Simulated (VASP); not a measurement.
# TlSnCl3 (Pm-3m) in VASP: settings compared

Aim: see how the results for TlSnCl3 move with the level of theory and the settings. Levels: PBEsol, r2SCAN+rVV10. Tasks: single point, relaxation of cell and atoms.

Everything below comes from runs of VASP 6.6.1. Logs are shortened: lines on timing, memory, paths and dates and some standing lists are left out, and cuts for length are marked.

### 1 The cell of the first run

It takes space group Pm-3m (No. 221, cubic). The conventional cell has a = 5.466 Å, b = 5.466 Å, c = 5.466 Å, α = 90.00°, β = 90.00°, γ = 90.00°. Tl (site symmetry m-3m) has 12 Cl at 3.87 Å and 8 Sn at 4.73 Å within 5.1 Å. Within 3.6 Å of Sn (site symmetry m-3m) lie 6 Cl at 2.73 Å. Within 3.6 Å of Cl (site symmetry 4/mmm) lie 2 Sn at 2.73 Å.

### 2 Single point, PBEsol

File INCAR:

```
PREC     = Accurate       # precision mode
ENCUT    = 520            # plane-wave cutoff, eV
EDIFF    = 1E-7           # SCF threshold, eV
ISMEAR   = -1             # smearing method
SIGMA    = 0.03           # smearing width, eV
LREAL    = False          # projectors in reciprocal space
LASPH    = True           # aspherical terms in the spheres
NELM     = 100            # most SCF steps
ALGO     = Normal         # electronic algorithm
ISIF     = 2              # what is computed and relaxed
LWAVE    = False          # write WAVECAR
LCHARG   = False          # write CHGCAR
GGA      = PS             # functional
NBANDS   = 32             # bands
```

File KPOINTS:

```
regular mesh
0
Gamma
  4 4 4
```

File POSCAR:

```
TlSnCl3
1.0
    5.4660339612      0.0000000000      0.0000000000
    0.0000000000      5.4660339612      0.0000000000
    0.0000000000      0.0000000000      5.4660339612
Tl Sn Cl
1 1 3
Direct
    0.0000000000      0.0000000000      0.0000000000
    0.5000000000      0.5000000000      0.5000000000
    0.5000000000      0.5000000000      0.0000000000
    0.5000000000      0.0000000000      0.5000000000
    0.0000000000      0.5000000000      0.5000000000
```

Potentials or basis: VASP PAW PBE potentials, release 64 (Tl_d, Sn_d, Cl).

Command:

```
$ cat potpaw_PBE.64/Tl_d/POTCAR potpaw_PBE.64/Sn_d/POTCAR potpaw_PBE.64/Cl/POTCAR > POTCAR
$ mpirun -np 1 vasp_std > vasp.out
```

OUTCAR:

```text
PREC = Accurate
   ENCUT = 520
   EDIFF = 1E-7
   ISMEAR = -1
   LREAL = False
   LASPH = True
   NELM = 100
   ISIF = 2
   GGA = PS

 ion  position               nearest neighbor table
   1  0.000  0.000  0.000-
   2  0.500  0.500  0.500-   3 2.73   4 2.73   5 2.73   3 2.73   4 2.73   5 2.73
   3  0.500  0.500  0.000-   2 2.73   2 2.73
   4  0.500  0.000  0.500-   2 2.73   2 2.73
   5  0.000  0.500  0.500-   2 2.73   2 2.73

  LATTYP: Found a simple cubic cell.
 ALAT       =     5.4660339612

  Lattice vectors:

 A1 = (   5.4660339612,   0.0000000000,   0.0000000000)
 A2 = (   0.0000000000,   5.4660339612,   0.0000000000)
 A3 = (   0.0000000000,   0.0000000000,   5.4660339612)

Analysis of symmetry for initial positions (statically):
=====================================================================
 Subroutine PRICEL returns:
 Original cell was already a primitive cell.

 Routine SETGRP: Setting up the symmetry group for a
 simple cubic supercell.

 Subroutine GETGRP returns: Found 48 space group operations
 (whereof 48 operations were pure point group operations)
 out of a pool of 48 trial point group operations.

The static configuration has the point symmetry O_h .

Analysis of symmetry for dynamics (positions and initial velocities):
=====================================================================
 Subroutine PRICEL returns:
 Original cell was already a primitive cell.

 Routine SETGRP: Setting up the symmetry group for a
 simple cubic supercell.

 Subroutine GETGRP returns: Found 48 space group operations
 (whereof 48 operations were pure point group operations)
 out of a pool of 48 trial point group operations.

The dynamic configuration has the point symmetry O_h .

 Subroutine INISYM returns: Found 48 space group operations
 (whereof 48 operations are pure point group operations),
 and found     1 'primitive' translations

----------------------------------------------------------------------------------------

                                     Primitive cell

  volume of cell :     163.3116

  direct lattice vectors                    reciprocal lattice vectors
     5.466033961  0.000000000  0.000000000     0.182948003  0.000000000  0.000000000
     0.000000000  5.466033961  0.000000000     0.000000000  0.182948003  0.000000000
     0.000000000  0.000000000  5.466033961     0.000000000  0.000000000  0.182948003

[... 73 lines left out ...]
   NELM   =    100;   NELMIN=  2; NELMDL= -5     # of ELM steps
   EDIFF  = 0.1E-06   stopping-criterion for ELM
   LREAL  =      F    real-space projection
   EDIFFG = 0.1E-05   stopping-criterion for IOM
   NSW    =      0    number of steps for IOM
   IBRION =     -1    ionic relax: 0-MD 1-quasi-New 2-CG
   NFREE  =      0    steps in history (QN), initial steepest desc. (CG)
   ISIF   =      2    stress and relaxation
   ISYM   =      2    0-nonsym 1-usesym 2-fastsym
   POTIM  = 0.5000    time-step for ionic-motion
   TEBEG  =    0.0;   TEEND  =   0.0 temperature during run
   PSTRESS=    0.0 pullay stress
   NELECT =      48.0000    total number of electrons
   NUPDOWN=      -1.0000    fix difference up-down
   EMIN   =  10.00;   EMAX   =-10.00  energy-range for DOS
   EFERMI =   0.00;   METHOD = LEGACY
   ISMEAR =    -1;   SIGMA  =   0.03  broadening in eV -4-tet -1-fermi 0-gaus
   EFERMI_NEDOS =   21; number of points for ismear=-14 and -15
   IALGO  =     38    algorithm
   IMIX   =      4    mixing-type and parameters
     AMIX     =   0.40;   BMIX     =  1.00
     AMIX_MAG =   1.60;   BMIX_MAG =  1.00
  volume/ion in A,a.u.               =      32.66       220.42
  Fermi-wavevector in a.u.,A,eV,Ry     =   1.088469  2.056909 16.119717  1.184766
  Thomas-Fermi vector in A             =   2.224652
   LORBIT       =      0    0 simple, 1 ext, 2 COOP (PROOUT), +10 PAW based schemes
   GGA     = PS    functional components
   LHFCALC =     F    Hartree Fock is set to
   AEXX    =    0.0000 exact exchange contribution
   IVDW    =     0    specifies the selected vdW correction
   LEPSILON=     F    determine dielectric tensor
   LRPA    =     F    only Hartree local field effects (RPA)
 non-spin polarized calculation
  energy-cutoff  :      520.00
  volume of cell :      163.31
 maximum number of plane-waves:      4436
 NGX is ok and might be reduce to    42
   NGX = 21   NGY = 21   NGZ = 21

 number of electron      47.9999972 magnetization

 Free energy of the ion-electron system (eV)
  ---------------------------------------------------
  ext. energy  EPLUGINS =         0.00000000
  ---------------------------------------------------
  free energy    TOTEN  =       -17.29140166 eV

  energy without entropy =      -17.29132221  energy(sigma->0) =      -17.29136194

 E-fermi :   3.9486     XC(G=0):  -8.2285

 val. band max:        3.7972602406   @ k =   0.5000   0.5000   0.5000
 cond. band min:       4.1332671019   @ k =   0.5000   0.0000   0.0000
 fundamental gap:      0.3360068613
 Fermi energy:         3.9486114804

 k-point     1 :       0.0000    0.0000    0.0000
  band No.  band energies     occupation
      1     -18.5309      2.00000
      2     -18.5309      2.00000
      3     -18.4760      2.00000
      4     -18.4760      2.00000
      5     -18.4760      2.00000
      6     -12.8583      2.00000
[... 339 lines left out ...]
     31      10.0295      0.00000
     32      10.0295      0.00000

------------------------ aborting loop because EDIFF is reached ----------------------------------------

  FORCE on cell =-STRESS in cart. coord.  units (eV):
  Direction    XX          YY          ZZ          XY          YZ          ZX
  --------------------------------------------------------------------------------------
  -------------------------------------------------------------------------------------
  Total        0.0111097      0.0111097      0.0111097     -0.0000000      0.0000000     -0.0000000
  in kB        0.1089928      0.1089928      0.1089928     -0.0000000      0.0000000     -0.0000000
  external PRESSURE =       0.1089928 kB  Pullay stress =       0.0000000 kB

 VOLUME and BASIS-vectors are now :
 -----------------------------------------------------------------------------
  energy-cutoff  :      520.00
  volume of cell :      163.31
      direct lattice vectors                 reciprocal lattice vectors
     5.466033961  0.000000000  0.000000000     0.182948003  0.000000000  0.000000000
     0.000000000  5.466033961  0.000000000     0.000000000  0.182948003  0.000000000
     0.000000000  0.000000000  5.466033961     0.000000000  0.000000000  0.182948003

 POSITION                                       TOTAL-FORCE (eV/Angst)
 -----------------------------------------------------------------------------------
      0.00000      0.00000      0.00000         0.000000      0.000000      0.000000
      2.73302      2.73302      2.73302         0.000000      0.000000      0.000000
      2.73302      2.73302      0.00000         0.000000      0.000000      0.000000
      2.73302      0.00000      2.73302         0.000000      0.000000      0.000000
      0.00000      2.73302      2.73302         0.000000      0.000000      0.000000
 -----------------------------------------------------------------------------------
    total drift:                                0.000000     -0.000000     -0.000000

  FREE ENERGIE OF THE ION-ELECTRON SYSTEM (eV)
  ---------------------------------------------------
  free  energy   TOTEN  =       -17.2914016560 eV

  energy  without entropy=      -17.2913222143  energy(sigma->0) =      -17.29136194
```

stdout:

```text
POSCAR found type information on POSCAR TlSnCl
 POSCAR found :  3 types and       5 ions
 scaLAPACK will be used
 -----------------------------------------------------------------------------
|                                                                             |
|                                                                             |
|     You enforced a specific xc type in the INCAR file but a different       |
|     I HOPE YOU KNOW WHAT YOU ARE DOING!                                     |
|                                                                             |
 -----------------------------------------------------------------------------

 LDA part: xc-table for (Slater+PW92), standard interpolation
 POSCAR, INCAR and KPOINTS ok, starting setup
 FFT: planning ... GRIDC
 FFT: planning ... GRID_SOFT
 FFT: planning ... GRID
 WAVECAR not read
 entering main loop
```

Wall time 27 s (1 thread of Intel Xeon 6975P-C (Granite Rapids), shared host); peak memory 0.27 GiB.

What came out:

| Item | Value |
| --- | --- |
| Free energy | -17.2914 eV |
| Pressure | 0.0 GPa |
| Band gap on the k mesh | 0.34 eV (least direct gap 0.48 eV) |

Levels at points of the mesh, in eV from the valence-band top:
| k point | band 21 | band 22 | band 23 | band 24 | band 25 | band 26 | band 27 | band 28 |
| --- | --- | --- | --- | --- | --- | --- | --- | --- |
| (0.00, 0.00, 0.00) | -4.08 | -4.04 | -4.04 | -4.04 | 2.09 | 2.09 | 2.09 | 4.40 |
| (0.50, 0.00, 0.00) | -4.13 | -4.00 | -4.00 | -2.48 | 0.34 | 1.59 | 1.59 | 1.61 |
| (0.50, 0.50, 0.00) | -4.24 | -4.24 | -3.55 | -1.19 | 0.89 | 0.89 | 1.15 | 1.37 |
| (0.50, 0.50, 0.50) | -3.55 | -3.55 | -3.55 | 0.00 | 0.48 | 0.48 | 0.48 | 1.82 |

Caveat: the PAW data sets were made with another functional, which shifts forces and pressure a little; spin-orbit coupling is left out, which moves the levels of the heavy elements. A k mesh can miss the band edges.

### 3 Relaxation of cell and atoms, PBEsol

This run uses another cell than the first one, of 21.82 Å³/atom.

File INCAR:

```
PREC = Accurate
ENCUT = 600
EDIFF = 1E-7
ISMEAR = -1
SIGMA = 0.03
LREAL = F
LASPH = T
NELM = 100
ALGO = Normal
ISIF = 3
LWAVE = F
LCHARG = F
GGA = PS
IBRION = 2
NSW = 100
EDIFFG = -0.01
```

File KPOINTS:

```
Automatic mesh
0
Gamma
  4 4 4
```

Changes to POSCAR since step 2:

```diff
@@ -2,5 +2,5 @@
 1.0
-    5.4660339612      0.0000000000      0.0000000000
-    0.0000000000      5.4660339612      0.0000000000
-    0.0000000000      0.0000000000      5.4660339612
+    4.7784916000      0.0000000000      0.0000000000
+    0.0000000000      4.7784916000      0.0000000000
+    0.0000000000      0.0000000000      4.7784916000
 Tl Sn Cl
```

Potentials or basis: VASP PAW PBE potentials, release 64 (Tl_d, Sn_d, Cl).

Command:

```
$ cat potpaw_PBE.64/Tl_d/POTCAR potpaw_PBE.64/Sn_d/POTCAR potpaw_PBE.64/Cl/POTCAR > POTCAR
$ mpirun -np 1 vasp_std > vasp.out
```

OUTCAR:

```text
PREC = Accurate
   ENCUT = 600
   EDIFF = 1E-7
   ISMEAR = -1
   LREAL = F
   LASPH = T
   NELM = 100
   ISIF = 3
   GGA = PS
   IBRION = 2
   NSW = 100
   EDIFFG = -0.01

 ion  position               nearest neighbor table
   1  0.000  0.000  0.000-   3 3.38   4 3.38   5 3.38   4 3.38   5 3.38   3 3.38   5 3.38   5 3.38
                             3 3.38   4 3.38   4 3.38   3 3.38
   2  0.500  0.500  0.500-   3 2.39   4 2.39   5 2.39   3 2.39   4 2.39   5 2.39
   3  0.500  0.500  0.000-   2 2.39   2 2.39   1 3.38   1 3.38   1 3.38   1 3.38
   4  0.500  0.000  0.500-   2 2.39   2 2.39   1 3.38   1 3.38   1 3.38   1 3.38
   5  0.000  0.500  0.500-   2 2.39   2 2.39   1 3.38   1 3.38   1 3.38   1 3.38

  LATTYP: Found a simple cubic cell.
 ALAT       =     4.7784916000

  Lattice vectors:

 A1 = (   4.7784916000,   0.0000000000,   0.0000000000)
 A2 = (   0.0000000000,   4.7784916000,   0.0000000000)
 A3 = (   0.0000000000,   0.0000000000,   4.7784916000)

Analysis of symmetry for initial positions (statically):
=====================================================================
 Subroutine PRICEL returns:
 Original cell was already a primitive cell.

 Routine SETGRP: Setting up the symmetry group for a
 simple cubic supercell.

 Subroutine GETGRP returns: Found 48 space group operations
 (whereof 48 operations were pure point group operations)
 out of a pool of 48 trial point group operations.

The static configuration has the point symmetry O_h .

[... 151 lines left out ...]

  energy without entropy =      -14.49533049  energy(sigma->0) =      -14.49756500

 E-fermi :   8.3869     XC(G=0): -10.2043

 val. band max:        8.3394181443   @ k =   0.2500   0.2500   0.2500
 cond. band min:       8.4461783155   @ k =   0.5000   0.5000   0.5000
 fundamental gap:      0.1067601712
 Fermi energy:         8.3868564945

 k-point     1 :       0.0000    0.0000    0.0000
  band No.  band energies     occupation
      1     -15.1894      2.00000
      2     -15.1894      2.00000
      3     -14.7990      2.00000
      4     -14.7990      2.00000
      5     -14.7990      2.00000
      6     -11.4856      2.00000
[... 409 lines left out ...]
  FREE ENERGIE OF THE ION-ELECTRON SYSTEM (eV)
  ---------------------------------------------------
  free  energy   TOTEN  =       -17.2720748836 eV

  energy  without entropy=      -17.2719687272  energy(sigma->0) =      -17.27202181

[... ionic steps 4 to 15 ...]

--------------------------------------- Ionic step       16  -------------------------------------------

 number of electron      47.9999996 magnetization

------------------------ aborting loop because EDIFF is reached ----------------------------------------
[... 73 lines left out ...]
--------------------------------------- Ionic step       18  -------------------------------------------

 number of electron      47.9999995 magnetization

 Free energy of the ion-electron system (eV)
  ---------------------------------------------------
  ext. energy  EPLUGINS =         0.00000000
  ---------------------------------------------------
  free energy    TOTEN  =       -17.27216692 eV

  energy without entropy =      -17.27207755  energy(sigma->0) =      -17.27212223

 E-fermi :   3.9596     XC(G=0):  -8.2330

 val. band max:        3.8124120846   @ k =   0.5000   0.5000   0.5000
 cond. band min:       4.1400068874   @ k =   0.5000   0.0000   0.0000
 fundamental gap:      0.3275948028
 Fermi energy:         3.9595553843

 k-point     1 :       0.0000    0.0000    0.0000
  band No.  band energies     occupation
      1     -18.5218      2.00000
      2     -18.5218      2.00000
      3     -18.4665      2.00000
      4     -18.4665      2.00000
      5     -18.4665      2.00000
      6     -12.8552      2.00000
[... 331 lines left out ...]
  FREE ENERGIE OF THE ION-ELECTRON SYSTEM (eV)
  ---------------------------------------------------
  free  energy   TOTEN  =       -17.2721669195 eV

  energy  without entropy=      -17.2720775472  energy(sigma->0) =      -17.27212223

 reached required accuracy - stopping structural energy minimisation
```

OSZICAR:

```text
N       E                     dE             d eps       ncg     rms          rms(c)
DAV:   1     0.531983579366E+03    0.53198E+03   -0.24919E+04   576   0.218E+03
DAV:   2     0.595007751041E+02   -0.47248E+03   -0.45839E+03   604   0.576E+02
DAV:   3    -0.107967549483E+02   -0.70298E+02   -0.67699E+02   692   0.168E+02
[... 117 lines left out ...]
DAV:   3    -0.172721721637E+02    0.29985E-04   -0.10989E-04   700   0.853E-02    0.175E-02
DAV:   4    -0.172721693389E+02    0.28247E-05   -0.31397E-06   780   0.142E-02    0.104E-02
DAV:   5    -0.172721672908E+02    0.20482E-05   -0.11647E-06   724   0.104E-02    0.235E-03
DAV:   6    -0.172721669455E+02    0.34534E-06   -0.98248E-08   300   0.311E-03    0.274E-04
DAV:   7    -0.172721669195E+02    0.25927E-07   -0.15304E-08   292   0.119E-03
  18 F= -.17272167E+02 E0= -.17272122E+02  d E =-.877282E-04
```

Run time: 2 min. Hardware: 1 thread of Intel Xeon 6975P-C (Granite Rapids), shared host; peak memory 0.27 GiB.

What came out:

- Free energy: -17.2722 eV
- Relaxed volume: 32.63 Å³/atom
- Relaxed cell: a = 5.464 Å, b = 5.464 Å, c = 5.464 Å, α = 90.00°, β = 90.00°, γ = 90.00°
- Space group after relaxing (to 0.1 Å): Pm-3m (No. 221)
- Energy gained by relaxing: 554.5 meV/atom
- Ionic steps: 18
- Pressure after relaxing: 0.0 GPa
- Band gap on the k mesh: 0.33 eV (least direct gap 0.48 eV)

The path:
```tsv
step	energy change (eV)	largest force (eV/Å)	pressure (GPa)	volume (Å³)
1	0.0000	0.0000	22.52	109.11
2	-2.7710	0.0000	-0.27	165.09
3	-2.7723	0.0000	0.08	162.91
4	-2.7723	0.0000	0.08	162.92
5	-2.7723	0.0000	0.08	162.92
6	-2.7723	0.0000	0.08	162.92
7	-2.7723	0.0000	0.08	162.92
8	-2.7723	0.0000	0.08	162.92
9	-2.7723	0.0000	0.08	162.92
10	-2.7723	0.0000	0.08	162.92
11	-2.7723	0.0000	0.08	162.92
12	-2.7723	0.0000	0.08	162.93
13	-2.7723	0.0000	0.08	162.93
14	-2.7723	0.0000	0.08	162.94
15	-2.7723	0.0000	0.07	162.95
16	-2.7723	0.0000	0.07	162.98
17	-2.7723	0.0000	0.06	163.04
18	-2.7724	0.0000	0.04	163.16
```

Final structure:
```
Tl Sn Cl
1.0
     5.46431    0.00000    0.00000
     0.00000    5.46431    0.00000
     0.00000    0.00000    5.46431
Tl Sn Cl
1 1 3
Direct
  0.00000 0.00000 0.00000
  0.50000 0.50000 0.50000
  0.50000 0.50000 0.00000
  0.50000 0.00000 0.50000
  0.00000 0.50000 0.50000
```

Caveat: the volume moved by over 15 % at a fixed basis, so the end points are rough; the PAW data sets were made with another functional, which shifts forces and pressure a little; spin-orbit coupling is left out, which moves the levels of the heavy elements. A k mesh can miss the band edges.

(Part 1 of 2 ends here.)
